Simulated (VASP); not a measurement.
# LiAlCl4 (F-43m) in VASP: notebook, part 2 of 2

VASP 6.6.1.

## Step 4: Relaxation of cell and atoms, PBE

Contents of INCAR:

```
PREC = Accurate
ENCUT = 750
EDIFF = 1E-7
ISMEAR = 0
SIGMA = 0.01
LREAL = False
LASPH = True
NELM = 120
ALGO = Normal
ISIF = 3
LWAVE = False
LCHARG = False
GGA = PE
IBRION = 2
NSW = 80
EDIFFG = -0.001
GGA_COMPAT = False
NELMIN = 4
```

Contents of KPOINTS:

```
Automatic mesh
0
Gamma
  4 4 4
```

Contents of POSCAR:

```
LiAlCl4
1.0
    0.0000000000      5.2572990044      5.2572990044
    5.2572990044      0.0000000000      5.2572990044
    5.2572990044      5.2572990044      0.0000000000
Li Al Cl
1 1 4
Direct
    0.0000000000      0.0000000000      0.0000000000
    0.2500000000      0.2500000000      0.2500000000
    0.1316864060      0.1316864060      0.1316864060
    0.1316864060      0.1316864060      0.6049407819
    0.1316864060      0.6049407819      0.1316864060
    0.6049407819      0.1316864060      0.1316864060
```

Potentials or basis: VASP PAW PBE potentials, release 64 (Li_sv, Al, Cl).

Run with:

```sh
> cat potpaw_PBE.64/Li_sv/POTCAR potpaw_PBE.64/Al/POTCAR potpaw_PBE.64/Cl/POTCAR > POTCAR
> mpirun -np 1 vasp_std > vasp.out
```

OUTCAR:

```text
PREC = Accurate
   ENCUT = 750
   EDIFF = 1E-7
   ISMEAR = 0
   LREAL = False
   LASPH = True
   NELM = 120
   ISIF = 3
   GGA = PE
   IBRION = 2
   NSW = 80
   EDIFFG = -0.001
   NELMIN = 4

 ion  position               nearest neighbor table
   1  0.000  0.000  0.000-   3 2.40   4 2.40   5 2.40   6 2.40
   2  0.250  0.250  0.250-   5 2.15   6 2.15   4 2.15   3 2.15
   3  0.132  0.132  0.132-   2 2.15   1 2.40
   4  0.132  0.132  0.605-   2 2.15   1 2.40
   5  0.132  0.605  0.132-   2 2.15   1 2.40
   6  0.605  0.132  0.132-   2 2.15   1 2.40

  LATTYP: Found a face centered cubic cell.
 ALAT       =    10.5145980088

  Lattice vectors:

 A1 = (   0.0000000000,   5.2572990044,   5.2572990044)
 A2 = (   5.2572990044,   0.0000000000,   5.2572990044)
 A3 = (   5.2572990044,   5.2572990044,   0.0000000000)

Analysis of symmetry for initial positions (statically):
=====================================================================
 Subroutine PRICEL returns:
 Original cell was already a primitive cell.

 Routine SETGRP: Setting up the symmetry group for a
 face centered cubic supercell.

 Subroutine GETGRP returns: Found 24 space group operations
 (whereof 24 operations were pure point group operations)
 out of a pool of 48 trial point group operations.

The static configuration has the point symmetry T_d .

Analysis of symmetry for dynamics (positions and initial velocities):
=====================================================================
 Subroutine PRICEL returns:
 Original cell was already a primitive cell.

 Routine SETGRP: Setting up the symmetry group for a
 face centered cubic supercell.

 Subroutine GETGRP returns: Found 24 space group operations
 (whereof 24 operations were pure point group operations)
 out of a pool of 48 trial point group operations.

The dynamic configuration has the point symmetry T_d .

 Subroutine INISYM returns: Found 24 space group operations
 (whereof 24 operations are pure point group operations),
 and found     1 'primitive' translations

----------------------------------------------------------------------------------------

                                     Primitive cell

  volume of cell :     290.6150

  direct lattice vectors                    reciprocal lattice vectors
     0.000000000  5.257299004  5.257299004    -0.095105871  0.095105871  0.095105871
     5.257299004  0.000000000  5.257299004     0.095105871 -0.095105871  0.095105871
     5.257299004  5.257299004  0.000000000     0.095105871  0.095105871 -0.095105871

  length of vectors
     7.434943553  7.434943553  7.434943553     0.164728200  0.164728200  0.164728200

  position of ions in fractional coordinates (direct lattice)
     0.000000000  0.000000000  0.000000000
     0.250000000  0.250000000  0.250000000
     0.131686406  0.131686406  0.131686406
     0.131686406  0.131686406  0.604940782
     0.131686406  0.604940782  0.131686406
     0.604940782  0.131686406  0.131686406

  ion indices of the primitive-cell ions
   primitive index   ion index
                 1           1
                 2           2
                 3           3
                 4           4
                 5           5
                 6           6

----------------------------------------------------------------------------------------

 KPOINTS: Automatic mesh

Automatic generation of k-mesh.
 Grid dimensions read from file:
 generate k-points for:    4    4    4

 Generating k-lattice:

  Cartesian coordinates                     Fractional coordinates (reciprocal lattice)
    -0.023776468  0.023776468  0.023776468     0.250000000  0.000000000  0.000000000
     0.023776468 -0.023776468  0.023776468     0.000000000  0.250000000  0.000000000
     0.023776468  0.023776468 -0.023776468     0.000000000  0.000000000  0.250000000

  Length of vectors
     0.041182050  0.041182050  0.041182050

  Shift w.r.t. Gamma in fractional coordinates (k-lattice)
     0.000000000  0.000000000  0.000000000

 Subroutine IBZKPT returns following result:
 ===========================================

 Found      8 irreducible k-points:

 Following reciprocal coordinates:
            Coordinates               Weight
  0.000000  0.000000  0.000000      1.000000
  0.250000  0.000000  0.000000      8.000000
  0.500000  0.000000  0.000000      4.000000
  0.250000  0.250000  0.000000      6.000000
  0.500000  0.250000  0.000000     24.000000
 -0.250000  0.250000  0.000000     12.000000
  0.500000  0.500000  0.000000      3.000000
 -0.250000  0.500000  0.250000      6.000000
   k-points           NKPTS =      8   k-points in BZ     NKDIM =      8   number of bands    NBANDS=     21
   number of dos      NEDOS =    301   number of ions     NIONS =      6
   total plane-waves  NPLWV = 343000
   dimension x,y,z NGX =    70 NGY =   70 NGZ =   70
   dimension x,y,z NGXF=   140 NGYF=  140 NGZF=  140
   ions per type =               1   1   4
   NGX,Y,Z   is equivalent  to a cutoff of  15.65, 15.65, 15.65 a.u.
   NGXF,Y,Z  is equivalent  to a cutoff of  31.30, 31.30, 31.30 a.u.
 SYSTEM =  unknown system
   PREC   = accura    normal or accurate (medium, high low for compatibility)
   ISTART =      0    job   : 0-new  1-cont  2-samecut
   ICHARG =      2    charge: 1-file 2-atom 10-const
   ISPIN  =      1    spin polarized calculation?
   LNONCOLLINEAR =      F non collinear calculations
   LSORBIT =      F    spin-orbit coupling
   LASPH  =      T    aspherical Exc in radial PAW
   ENCUT  =  750.0 eV  55.12 Ry    7.42 a.u.  16.60 16.60 16.60*2*pi/ulx,y,z
   NELM   =    120;   NELMIN=  4; NELMDL= -5     # of ELM steps
   EDIFF  = 0.1E-06   stopping-criterion for ELM
   LREAL  =      F    real-space projection
   EDIFFG = -.1E-02   stopping-criterion for IOM
   NSW    =     80    number of steps for IOM
   IBRION =      2    ionic relax: 0-MD 1-quasi-New 2-CG
   NFREE  =      1    steps in history (QN), initial steepest desc. (CG)
   ISIF   =      3    stress and relaxation
   ISYM   =      2    0-nonsym 1-usesym 2-fastsym
   POTIM  = 0.5000    time-step for ionic-motion
   TEBEG  =    0.0;   TEEND  =   0.0 temperature during run
   PSTRESS=    0.0 pullay stress
   NELECT =      34.0000    total number of electrons
   NUPDOWN=      -1.0000    fix difference up-down
   EMIN   =  10.00;   EMAX   =-10.00  energy-range for DOS
   EFERMI =   0.00;   METHOD = LEGACY
   ISMEAR =     0;   SIGMA  =   0.01  broadening in eV -4-tet -1-fermi 0-gaus
   EFERMI_NEDOS =   21; number of points for ismear=-14 and -15
   IALGO  =     38    algorithm
   IMIX   =      4    mixing-type and parameters
     AMIX     =   0.40;   BMIX     =  1.00
     AMIX_MAG =   1.60;   BMIX_MAG =  1.00
  volume/ion in A,a.u.               =      48.44       326.86
  Fermi-wavevector in a.u.,A,eV,Ry     =   0.800685  1.513076  8.722651  0.641097
  Thomas-Fermi vector in A             =   1.908028
   LORBIT       =      0    0 simple, 1 ext, 2 COOP (PROOUT), +10 PAW based schemes
   GGA     = PE    functional components
   LHFCALC =     F    Hartree Fock is set to
   AEXX    =    0.0000 exact exchange contribution
   IVDW    =     0    specifies the selected vdW correction
   LEPSILON=     F    determine dielectric tensor
   LRPA    =     F    only Hartree local field effects (RPA)
 conjugate gradient relaxation of ions
 non-spin polarized calculation
 Gauss-broadening in eV      SIGMA  =   0.01
  energy-cutoff  :      750.00
  volume of cell :      290.62
 maximum number of plane-waves:     13600
 NGX is ok and might be reduce to    70
   NGX = 33   NGY = 33   NGZ = 33

--------------------------------------- Ionic step        1  -------------------------------------------

 number of electron      33.9999999 magnetization

 Free energy of the ion-electron system (eV)
  ---------------------------------------------------
  ext. energy  EPLUGINS =         0.00000000
  ---------------------------------------------------
  free energy    TOTEN  =       -22.58944449 eV

  energy without entropy =      -22.58944449  energy(sigma->0) =      -22.58944449

------------------------ aborting loop because EDIFF is reached ----------------------------------------

  FORCE on cell =-STRESS in cart. coord.  units (eV):
  Direction    XX          YY          ZZ          XY          YZ          ZX
  --------------------------------------------------------------------------------------
  -------------------------------------------------------------------------------------
  Total       -0.0646805     -0.0646805     -0.0646805      0.0000000      0.0000000      0.0000000
  in kB       -0.3565872     -0.3565872     -0.3565872      0.0000000      0.0000000      0.0000000
  external PRESSURE =      -0.3565872 kB  Pullay stress =       0.0000000 kB
[... 145 lines left out ...]
  energy  without entropy=      -22.5895095005  energy(sigma->0) =      -22.58950950

--------------------------------------- Ionic step        5  -------------------------------------------

 number of electron      33.9999999 magnetization

 Free energy of the ion-electron system (eV)
  ---------------------------------------------------
  ext. energy  EPLUGINS =         0.00000000
  ---------------------------------------------------
  free energy    TOTEN  =       -22.58950970 eV

  energy without entropy =      -22.58950970  energy(sigma->0) =      -22.58950970

 E-fermi :  -4.1320     XC(G=0):  -5.0004

 val. band max:       -4.2964556985   @ k =   0.5000   0.0000   0.0000
 cond. band min:       1.1268495313   @ k =   0.0000   0.0000   0.0000
 fundamental gap:      5.4233052298
 Fermi energy:        -4.1320349334

 k-point     1 :       0.0000    0.0000    0.0000
  band No.  band energies     occupation
      1     -48.3103      2.00000
      2     -17.6944      2.00000
      3     -17.1235      2.00000
      4     -17.1235      2.00000
      5     -17.1235      2.00000
      6      -8.7565      2.00000
[... 214 lines left out ...]
  FREE ENERGIE OF THE ION-ELECTRON SYSTEM (eV)
  ---------------------------------------------------
  free  energy   TOTEN  =       -22.5895097043 eV

  energy  without entropy=      -22.5895097043  energy(sigma->0) =      -22.58950970

 reached required accuracy - stopping structural energy minimisation
```

Run time: 15 min. Hardware: 1 thread of AMD EPYC, shared host; peak memory 0.76 GiB.

What came out:

* Free energy: -22.5895 eV
* Relaxed volume: 48.38 Å³/atom
* Relaxed cell: a = 7.432 Å, b = 7.432 Å, c = 7.432 Å, α = 60.00°, β = 60.00°, γ = 60.00°
* Space group after relaxing (to 0.1 Å): F-43m (No. 216)
* Energy gained by relaxing: 0.0 meV/atom
* Ionic steps: 5
* Pressure after relaxing: 0.0 GPa
* Band gap on the k mesh: 5.42 eV

Final structure:
```xyz
6
Lattice="0.0000 5.2552 5.2552 5.2552 0.0000 5.2552 5.2552 5.2552 0.0000" Properties=species:S:1:pos:R:3 pbc="T T T"
Li    0.0000    0.0000    0.0000
Al    2.6276    2.6276    2.6276
Cl    1.3844    1.3844    1.3844
Cl    3.8708    3.8708    1.3844
Cl    3.8708    1.3844    3.8708
Cl    1.3844    3.8708    3.8708
```

## Step 5: Overview

```csv
task,spin,cell,smearing,gap on the mesh (eV),pressure (GPa),relaxed volume (Å³/atom)
single point,"collinear, zero start","a = 7.435 Å, angles 60.0°, 6 atoms, atomic positions A",gaussian 0.02 eV,5.41,0.0,-
relaxation of cell and atoms,off,"relaxed from a = 7.363 Å, angles 60.0°, 6 atoms, atomic positions B",gaussian 0.02 eV,5.42,0.0,48.36
relaxation of cell and atoms,off,"relaxed from a = 7.435 Å, angles 60.0°, 6 atoms, atomic positions A",gaussian 0.01 eV,5.42,0.0,48.38
```

Alike in all rows: level PBE; potentials or basis VASP PAW PBE potentials, release 64 (Li_sv, Al, Cl); k mesh 4 × 4 × 4; cutoff (eV) 750.

Total energies depend on the potentials used, so only differences within one code and one set of settings carry meaning.
